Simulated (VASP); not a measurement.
All values below come from r2SCAN meta-GGA, VASP's PBE PAW potentials (set 64) (plane waves; VASP).

Input for VASP

### POSCAR
```
HfO2(110) slab
1
    3.5596648411     0.0000000000     0.0000000000
    0.0000000000     5.0341269242     0.0000000000
    0.0000000000     0.0000000000    25.5435435186
Hf O
6 12
Direct
  1.0000000000   1.0000000000   0.3348733549
  0.5000000000   0.5000000000   0.3870008695
  1.0000000000   1.0000000000   0.4701520373
  0.5000000000   0.5000000000   0.5298479627
  1.0000000000   1.0000000000   0.6129991305
  0.5000000000   0.5000000000   0.6651266451
  0.5000000000   0.2400023086   0.3241660084
  1.0000000000   0.2531082824   0.3954072062
  1.0000000000   0.7468917176   0.3954072062
  0.5000000000   0.7599976914   0.3241660084
  0.5000000000   0.2482095335   0.4647978404
  0.0000000000   0.2517904665   0.5352021596
  1.0000000000   0.7482095335   0.5352021596
  0.5000000000   0.7517904665   0.4647978404
  0.5000000000   0.2468917176   0.6045927938
  1.0000000000   0.2599976914   0.6758339916
  1.0000000000   0.7400023086   0.6758339916
  0.5000000000   0.7531082824   0.6045927938
```

### INCAR
```
ALGO = Normal
DIPOL = 0.5 0.5 0.5
EDIFF = 1E-6
ENCUT = 450
IDIPOL = 3
ISMEAR = 0
LASPH = T
LCHARG = F
LDIPOL = T
LMAXMIX = 6
LMIXTAU = T
LORBIT = 11
LREAL = Auto
LVHAR = T
LWAVE = F
METAGGA = R2SCAN
NELM = 100
NELMIN = 4
PREC = Normal
SIGMA = 0.05
SYSTEM = HfO2(110) slab
```

**KPOINTS**
```
kpoints
0
G
6 4 1
```

POTCAR, in this order: Hf_pv O (PBE.64 set). Program: vasp_std. Read from the step before: WAVECAR.

Output of the run:

**OUTCAR**
```
 ion  position               nearest neighbor table
   1  0.000  0.000  0.335-   8 2.00   9 2.00   7 2.17  10 2.17   7 2.17  10 2.17   2 3.36   2 3.36
                             2 3.36   2 3.36   3 3.46
   2  0.500  0.500  0.387-   7 2.07  10 2.07   9 2.18   8 2.18   8 2.18   9 2.18  11 2.36  14 2.36
                             1 3.36   1 3.36   1 3.36   1 3.36   4 3.65   3 3.74   3 3.74   3 3.74
   3  0.000  0.000  0.470-  12 2.09  13 2.09  11 2.18  14 2.18  11 2.18  14 2.18   8 2.30   9 2.30
                             4 3.44   4 3.44   4 3.44   4 3.44   1 3.46   5 3.65   2 3.74   2 3.74
   4  0.500  0.500  0.530-  11 2.09  14 2.09  13 2.18  12 2.18  12 2.18  13 2.18  15 2.30  18 2.30
                             3 3.44   3 3.44   3 3.44   3 3.44   6 3.46   2 3.65   5 3.74   5 3.74
   5  0.000  0.000  0.613-  16 2.07  17 2.07  15 2.18  18 2.18  15 2.18  18 2.18  12 2.36  13 2.36
                             6 3.36   6 3.36   6 3.36   6 3.36   3 3.65   4 3.74   4 3.74   4 3.74
   6  0.500  0.500  0.665-  15 2.00  18 2.00  17 2.17  16 2.17  16 2.17  17 2.17   5 3.36   5 3.36
                             5 3.36   5 3.36   4 3.46
   7  0.500  0.240  0.324-   2 2.07   1 2.17   1 2.17
   8  0.000  0.253  0.395-   1 2.00   2 2.18   2 2.18   3 2.30
   9  0.000  0.747  0.395-   1 2.00   2 2.18   2 2.18   3 2.30
  10  0.500  0.760  0.324-   2 2.07   1 2.17   1 2.17
  11  0.500  0.248  0.465-   4 2.09   3 2.18   3 2.18   2 2.36
  12  0.000  0.252  0.535-   3 2.09   4 2.18   4 2.18   5 2.36
  13  0.000  0.748  0.535-   3 2.09   4 2.18   4 2.18   5 2.36
  14  0.500  0.752  0.465-   4 2.09   3 2.18   3 2.18   2 2.36
  15  0.500  0.247  0.605-   6 2.00   5 2.18   5 2.18   4 2.30
  16  0.000  0.260  0.676-   5 2.07   6 2.17   6 2.17
  17  0.000  0.740  0.676-   5 2.07   6 2.17   6 2.17
  18  0.500  0.753  0.605-   6 2.00   5 2.18   5 2.18   4 2.30
  LATTYP: Found a simple orthorhombic cell.
 ALAT       =     3.5596648411
 B/A-ratio  =     1.4142137389
 C/A-ratio  =     7.1758282476
 Subroutine PRICEL returns:
 Original cell was already a primitive cell.
 Subroutine GETGRP returns: Found  8 space group operations
The static configuration has the point symmetry C_2v.
 The point group associated with its full space group is D_2h.
The dynamic configuration has the point symmetry C_2v.
 Subroutine INISYM returns: Found  8 space group operations
 Subroutine IBZKPT returns following result:
 Found     12 irreducible k-points:

 Following reciprocal coordinates:
            Coordinates               Weight
  0.000000  0.000000  0.000000      1.000000
  0.166667  0.000000  0.000000      2.000000
  0.333333  0.000000  0.000000      2.000000
  0.500000  0.000000  0.000000      1.000000
  0.000000  0.250000  0.000000      2.000000
  0.166667  0.250000  0.000000      4.000000
  0.333333  0.250000  0.000000      4.000000
  0.500000  0.250000  0.000000      2.000000
  0.000000  0.500000  0.000000      1.000000
  0.166667  0.500000  0.000000      2.000000
  0.333333  0.500000  0.000000      2.000000
  0.500000  0.500000  0.000000      1.000000
   k-points           NKPTS =     12   k-points in BZ     NKDIM =     12   number of bands    NBANDS=     79
   number of dos      NEDOS =    301   number of ions     NIONS =     18
   total plane-waves  NPLWV =  70560
   dimension x,y,z NGX =    18 NGY =   28 NGZ =  140
   dimension x,y,z NGXF=    36 NGYF=   56 NGZF=  280
   ions per type =               6  12
   PREC   = normal    normal or accurate (medium, high low for compatibility)
   ISTART =      1    job   : 0-new  1-cont  2-samecut
   ICHARG =      0    charge: 1-file 2-atom 10-const
   ISPIN  =      1    spin polarized calculation?
   LNONCOLLINEAR =      F non collinear calculations
   LSORBIT =      F    spin-orbit coupling
   INIWAV =      1    electr: 0-lowe 1-rand  2-diag
   ENCUT  =  450.0 eV  33.07 Ry    5.75 a.u.   6.16  8.71 44.18*2*pi/ulx,y,z
   NELM   =    100;   NELMIN=  4; NELMDL=  0     # of ELM steps
   EDIFF  = 0.1E-05   stopping-criterion for ELM
   LREAL  =      T    real-space projection
   NLSPLINE    = F    spline interpolate recip. space projectors
   LMAXMIX     =    6 max onsite mixed and CHGCAR
   VOSKOWN=      0    Vosko Wilk Nusair interpolation
   EDIFFG = 0.1E-04   stopping-criterion for IOM
   NSW    =      0    number of steps for IOM
...
```

### OSZICAR
```
       N       E                     dE             d eps       ncg     rms          rms(c)
DAV:   1    -0.407836754166E+03   -0.40784E+03   -0.64658E-06  1608   0.143E-02    0.119E-03
DAV:   2    -0.407836752101E+03    0.20646E-05   -0.29135E-07  1194   0.338E-03    0.746E-04
DAV:   3    -0.407836776578E+03   -0.24477E-04   -0.68498E-07  1263   0.467E-03    0.313E-04
DAV:   4    -0.407836744394E+03    0.32184E-04   -0.65475E-07  1240   0.487E-03    0.205E-04
DAV:   5    -0.407836777551E+03   -0.33157E-04   -0.51199E-07  1192   0.421E-03    0.125E-04
DAV:   6    -0.407836744596E+03    0.32955E-04   -0.35836E-07  1152   0.348E-03    0.107E-04
DAV:   7    -0.407836752008E+03   -0.74118E-05   -0.60264E-08  1128   0.142E-03    0.911E-05
DAV:   8    -0.407836746134E+03    0.58739E-05   -0.46580E-08  1128   0.136E-03    0.671E-05
DAV:   9    -0.407836759926E+03   -0.13792E-04   -0.12387E-07  1128   0.226E-03    0.207E-05
DAV:  10    -0.407836747974E+03    0.11952E-04   -0.20341E-07  1128   0.281E-03    0.453E-05
DAV:  11    -0.407836748137E+03   -0.16250E-06   -0.10068E-07  1128   0.185E-03
   1 F= -.40783675E+03 E0= -.40783675E+03  d E =-.290688E-17
```

OUTCAR:
```
------------------------ aborting loop because EDIFF is reached ----------------------------------------
  FORCE on cell =-STRESS in cart. coord.  units (eV):
  Direction    XX          YY          ZZ          XY          YZ          ZX
  --------------------------------------------------------------------------------------
  Total      -15.4959294      5.5920971     -1.0776590      0.0000000      0.0000000      0.0000000
  in kB      -54.2392650     19.5736075     -3.7720506      0.0000000      0.0000000      0.0000000
  external PRESSURE =     -12.8125694 kB  Pullay stress =       0.0000000 kB
  volume of cell :      457.74
      direct lattice vectors                 reciprocal lattice vectors
     3.559664841  0.000000000  0.000000000     0.280925324  0.000000000  0.000000000
     0.000000000  5.034126924  0.000000000     0.000000000  0.198644177  0.000000000
     0.000000000  0.000000000 25.543543519     0.000000000  0.000000000  0.039148836
 POSITION                                       TOTAL-FORCE (eV/Angst)
 -----------------------------------------------------------------------------------
      0.00000      0.00000      8.55385        -0.000000     -0.000000     -0.011579
      1.77983      2.51706      9.88537        -0.000000     -0.000000     -0.004253
      0.00000      0.00000     12.00935        -0.000000     -0.000000      0.010469
      1.77983      2.51706     13.53419        -0.000000     -0.000000     -0.010469
      0.00000      0.00000     15.65817        -0.000000     -0.000000      0.004253
      1.77983      2.51706     16.98969        -0.000000     -0.000000      0.011579
      1.77983      1.20820      8.28035         0.000000     -0.010049     -0.017069
      0.00000      1.27418     10.10010        -0.000000      0.000820     -0.021896
      0.00000      3.75995     10.10010        -0.000000     -0.000820     -0.021896
      1.77983      3.82592      8.28035        -0.000000      0.010049     -0.017069
      1.77983      1.24952     11.87258        -0.000000      0.009235     -0.019824
      0.00000      1.26755     13.67096        -0.000000     -0.009235      0.019824
      0.00000      3.76658     13.67096        -0.000000      0.009235      0.019824
      1.77983      3.78461     11.87258         0.000000     -0.009235     -0.019824
      1.77983      1.24288     15.44344        -0.000000     -0.000820      0.021896
      0.00000      1.30886     17.26319        -0.000000      0.010049      0.017069
      0.00000      3.72527     17.26319        -0.000000     -0.010049      0.017069
      1.77983      3.79124     15.44344         0.000000      0.000820      0.021896
 -----------------------------------------------------------------------------------
    total drift:                                0.000000      0.000000     -0.000000
  FREE ENERGIE OF THE ION-ELECTRON SYSTEM (eV)
  ---------------------------------------------------
  free  energy   TOTEN  =      -407.8367481365 eV

  energy  without entropy=     -407.8367481365  energy(sigma->0) =     -407.83674814

 total charge

# of ion       s       p       d       tot
------------------------------------------
    1        0.324   6.566   1.503   8.392
    2        0.304   6.581   1.397   8.281
    3        0.304   6.593   1.384   8.281
    4        0.304   6.593   1.384   8.281
    5        0.304   6.581   1.397   8.281
    6        0.324   6.566   1.503   8.392
    7        1.576   3.532   0.000   5.108
    8        1.582   3.604   0.000   5.185
    9        1.582   3.604   0.000   5.185
   10        1.576   3.532   0.000   5.108
   11        1.578   3.587   0.000   5.165
   12        1.578   3.587   0.000   5.165
   13        1.578   3.587   0.000   5.165
   14        1.578   3.587   0.000   5.165
   15        1.582   3.604   0.000   5.185
   16        1.576   3.532   0.000   5.108
   17        1.576   3.532   0.000   5.108
   18        1.582   3.604   0.000   5.185
--------------------------------------------------
tot         20.806  82.373   8.566 111.745
```
(Selected blocks of OUTCAR.)

At this cut-off the stress carries a Pulay error, which pulls relaxed volumes low.

The cell is a thin slab with vacuum, built from HfO2 (fluorite, the high-temperature cubic form, which is unstable at 0 K; the monoclinic form is the stable one): (110) face.
